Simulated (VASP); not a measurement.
# Driving VASP from ASE on PW, part 2 of 4

Do ASE scripts that read PW from different structure formats give one answer, and do several routes find one equilibrium volume? All runs use PBEsol. Left out of this account: 1 further run (self-consistent run: a reference on another mesh). The start is a cell from a database of measured crystal structures.

VASP 6.6.1; PBEsol; plane waves and PAW (P, W).

So far. Step 2 (Self-consistent run (PBEsol, through ASE)): The pressure is 15.79 GPa and the largest force 2.969 eV/Å, so the cell is not at a minimum at these settings.

## Step 3: A single point (PBEsol, through ASE)

The single point through ASE, with the structure read from a CIF with its space group. The mesh changes to 5×8×5, so this is no clean test of the format.

File run.py:

```python
import numpy as np
from ase.calculators.vasp import Vasp
from ase.io import read
from ase.dft.bandgap import bandgap

atoms = read('PW.cif')

calc = Vasp(
    xc='pbesol',
    pp='PBE',
    prec='Accurate',
    encut=400,
    ediff=1e-06,
    nelm=100,
    ismear=-1,
    sigma=0.05,
    lreal=False,
    algo='Normal',
    nbands=30,
    lasph=True,
    lorbit=11,
    lwave=False,
    lcharg=False,
    kpar=8,
    isif=2,
    pp_version='64',
    setups={'P': '', 'W': ''},
    kpts=(5, 8, 5),
    gamma=True,
    txt='vasp.out',
)
atoms.calc = calc

print("energy (eV):", round(atoms.get_potential_energy(), 6))
print("Fermi level (eV):", round(calc.get_fermi_level(), 4))
print("forces (eV/A):")
print(np.round(atoms.get_forces(), 4))
print("stress (GPa, Voigt, tension positive):", np.round(atoms.get_stress() * 160.21766, 3))
gap, p1, p2 = bandgap(calc, direct=False)
print("gap on the mesh (eV):", round(gap, 4))
```

File PW.cif:

```cif
data_PW
_cell_length_a 5.71700000
_cell_length_b 3.23800000
_cell_length_c 6.21900000
_cell_angle_alpha 90.00000000
_cell_angle_beta 90.00000000
_cell_angle_gamma 90.00000000
_space_group_name_H-M_alt 'Pnma'
_space_group_name_Hall '-P 2ac 2n'
_space_group_IT_number 62
loop_
_space_group_symop_operation_xyz
'x,y,z'
'-x,-y,-z'
'-x+1/2,-y,z+1/2'
'x+1/2,y,-z+1/2'
'x+1/2,-y+1/2,-z+1/2'
'-x+1/2,y+1/2,z+1/2'
'-x,y+1/2,-z'
'x,-y+1/2,z'
loop_
_atom_site_label
_atom_site_type_symbol
_atom_site_symmetry_multiplicity
_atom_site_Wyckoff_symbol
_atom_site_fract_x
_atom_site_fract_y
_atom_site_fract_z
_atom_site_occupancy
P1 P 4 c 0.8000000000 0.7500000000 0.6200000000 1
W1 W 4 c 0.0000000000 0.7500000000 0.1750000000 1
```

PAW data sets: P and W (PBE family, release 64).

Command:

```
> export ASE_VASP_COMMAND="mpirun -np 8 vasp_std"
> python run.py
```

The program printed:

```text
energy (eV): -79.688674
Fermi level (eV): 9.3694
forces (eV/A):
[[-0.2262 -0.     -2.9577]
 [ 0.2262  0.      2.9577]
 [ 0.2262 -0.     -2.9577]
 [-0.2262 -0.      2.9577]
 [-0.2198  0.      0.4535]
 [ 0.2198  0.     -0.4535]
 [ 0.2198  0.      0.4535]
 [-0.2198  0.     -0.4535]]
stress (GPa, Voigt, tension positive): [-13.145 -21.079 -13.308  -0.     -0.      0.   ]
gap on the mesh (eV): 0.0
```

Elapsed: 18 s, on 8 MPI ranks of Intel Xeon Platinum 8488C (Sapphire Rapids), shared host; peak memory 2.1 GiB; 2.1 min of CPU time.

The INCAR that ASE wrote:

```
ENCUT = 400.000000
SIGMA = 0.050000
EDIFF = 1.00e-06
ALGO = Normal
GGA = PS
PREC = Accurate
ISIF = 2
ISMEAR = -1
KPAR = 8
LORBIT = 11
NBANDS = 30
NELM = 100
LASPH = .TRUE.
LCHARG = .FALSE.
LWAVE = .FALSE.
LREAL = .FALSE.
```

ASE turned this into the KPOINTS:

```
KPOINTS created by Atomic Simulation Environment
0
Gamma
5 8 5
0 0 0
```

vasp.out:

```text
[banner, memory and clock lines left out]
running    8 mpi-ranks, on    1 nodes
 distrk:  each k-point on    1 cores,    8 groups
 distr:  one band on    1 cores,    1 groups

 POSCAR found type information on POSCAR P W
 POSCAR found :  2 types and       8 ions
 [... a notice as in an earlier step ...]

 [... a notice as in an earlier step ...]

 LDA part: xc-table for (Slater+PW92), standard interpolation
 POSCAR, INCAR and KPOINTS ok, starting setup
 FFT: planning ... GRIDC
 FFT: planning ... GRID_SOFT
 FFT: planning ... GRID
 WAVECAR not read
 entering main loop
       N       E                     dE             d eps       ncg     rms          rms(c)
DAV:   1     0.132502808400E+03    0.13250E+03   -0.16737E+04  2700   0.106E+03
DAV:   2    -0.693951972560E+02   -0.20190E+03   -0.19325E+03  3350   0.263E+02
DAV:   3    -0.828222793506E+02   -0.13427E+02   -0.12961E+02  3744   0.595E+01
DAV:   4    -0.831769255637E+02   -0.35465E+00   -0.35025E+00  3602   0.100E+01
DAV:   5    -0.831858208663E+02   -0.88953E-02   -0.88774E-02  3652   0.145E+00    0.564E+01
DAV:   6    -0.802496523625E+02    0.29362E+01   -0.86162E+00  3898   0.123E+01    0.262E+01
DAV:   7    -0.797334167624E+02    0.51624E+00   -0.11833E+00  3300   0.512E+00    0.746E+00
DAV:   8    -0.797128656997E+02    0.20551E-01   -0.17166E-01  3754   0.206E+00    0.829E-01
DAV:   9    -0.797068959983E+02    0.59697E-02   -0.13346E-02  3292   0.540E-01    0.522E-01
DAV:  10    -0.797063962539E+02    0.49974E-03   -0.64692E-03  3674   0.350E-01    0.164E-01
DAV:  11    -0.797063631934E+02    0.33061E-04   -0.56509E-04  3528   0.107E-01    0.844E-02
DAV:  12    -0.797063702683E+02   -0.70750E-05   -0.55014E-05  3296   0.355E-02    0.438E-02
DAV:  13    -0.797063636555E+02    0.66128E-05   -0.38010E-05  3310   0.269E-02    0.586E-03
DAV:  14    -0.797063634958E+02    0.15970E-06   -0.29519E-06  2640   0.992E-03
   1 F= -.79706363E+02 E0= -.79688674E+02  d E =-.353793E-01
```

Parts of OUTCAR (step 3):

```text
 Found     45 irreducible k-points:

   NELECT =      44.0000    total number of electrons

 E-fermi :   9.3694

 k-point     1 :       0.0000    0.0000    0.0000
  band No.  band energies     occupation
    ...
     20       7.8626      2.00000
     21       8.3911      2.00000
     22       8.6379      2.00000
     23       8.7368      1.99999
     24       8.9989      1.99879
     25      10.2807      0.00000
     26      10.6028      0.00000
     27      10.6389      0.00000
     28      10.8559      0.00000
     29      11.6325      0.00000
    ...

 k-point     2 :       0.2000    0.0000    0.0000
  band No.  band energies     occupation
    ...
     19       7.6755      2.00000
     20       7.7633      2.00000
     21       8.1185      2.00000
     22       8.1793      2.00000
     23       9.2574      1.80742
     24       9.9987      0.00001
     25      10.1514      0.00000
     26      10.5920      0.00000
     27      10.6811      0.00000
     28      10.8858      0.00000
    ...

  Total        9.4455758     15.1463508      9.5620969     -0.0000000      0.0000000      0.0000000
  in kB      131.4538857    210.7914539    133.0755069     -0.0000000      0.0000000      0.0000000
  external PRESSURE =     158.4402822 kB  Pullay stress =       0.0000000 kB

 POSITION                                       TOTAL-FORCE (eV/Angst)
 -----------------------------------------------------------------------------------
      4.57360      2.42850      3.85578        -0.226223     -0.000000     -2.957682
      1.14340      0.80950      2.36322         0.226223      0.000000      2.957682
      4.00190      0.80950      0.74628         0.226223     -0.000000     -2.957682
      1.71510      2.42850      5.47272        -0.226223     -0.000000      2.957682
      0.00000      2.42850      1.08832        -0.219848      0.000000      0.453522
      0.00000      0.80950      5.13068         0.219848      0.000000     -0.453522
      2.85850      0.80950      4.19782         0.219848      0.000000      0.453522
      2.85850      2.42850      2.02118        -0.219848      0.000000     -0.453522
 -----------------------------------------------------------------------------------
    total drift:                               -0.000000     -0.000000      0.000000

  FREE ENERGIE OF THE ION-ELECTRON SYSTEM (eV)
  ---------------------------------------------------
  free  energy   TOTEN  =       -79.7063634958 eV

  energy  without entropy=      -79.6709841919  energy(sigma->0) =      -79.68867384

 total charge
# of ion       s       p       d       tot
------------------------------------------
    1        1.017   1.533   0.000   2.550
    2        1.017   1.533   0.000   2.550
    3        1.017   1.533   0.000   2.550
    4        1.017   1.533   0.000   2.550
    5        0.614   0.738   4.554   5.907
    6        0.614   0.738   4.554   5.907
    7        0.614   0.738   4.554   5.907
    8        0.614   0.738   4.554   5.907
--------------------------------------------------
tot          6.525   9.087  18.216  33.828

[... 8 parts as in an earlier step ...]

[... 6 further parts left out ...]
```

Numbers from this step:

```yaml
free_energy_toten: -79.7064 eV
energy_at_zero_smearing: -79.6887 eV
fermi_energy: 9.369 eV
pressure: 15.84 GPa
```

Force by atom:

| atom | x (eV/Å) | y (eV/Å) | z (eV/Å) | size |
| --- | --- | --- | --- | --- |
| P1 | -0.23 | 0.00 | -2.96 | 2.97 |
| P2 | 0.23 | 0.00 | 2.96 | 2.97 |
| P3 | 0.23 | 0.00 | -2.96 | 2.97 |
| P4 | -0.23 | 0.00 | 2.96 | 2.97 |
| W5 | -0.22 | 0.00 | 0.45 | 0.50 |
| W6 | 0.22 | 0.00 | -0.45 | 0.50 |
| W7 | 0.22 | 0.00 | 0.45 | 0.50 |
| W8 | -0.22 | 0.00 | -0.45 | 0.50 |

The energy lies +0.44 meV an atom from the first script, on another mesh.

(Continued in part 3 of 4.)

[Lines on the potential files, build, host, timing and source positions are cut from VASP's logs without a mark.]

[Logs are printed without paths, hosts, clocks, repeated set-up lines and the standing remarks that a program may print on its own settings, such as how far it seeks lower states.]

[Hosts, paths, dates, database ids (printed as entryN), source tags and the programs' standing remarks are cut or masked in the printed files.]

[A measured line is paired with the nearest computed mode of its activity, which favours agreement.]

[In band tables of VASP the shares of atoms and orbitals are scaled to a sum of 1 inside the atoms' spheres.]
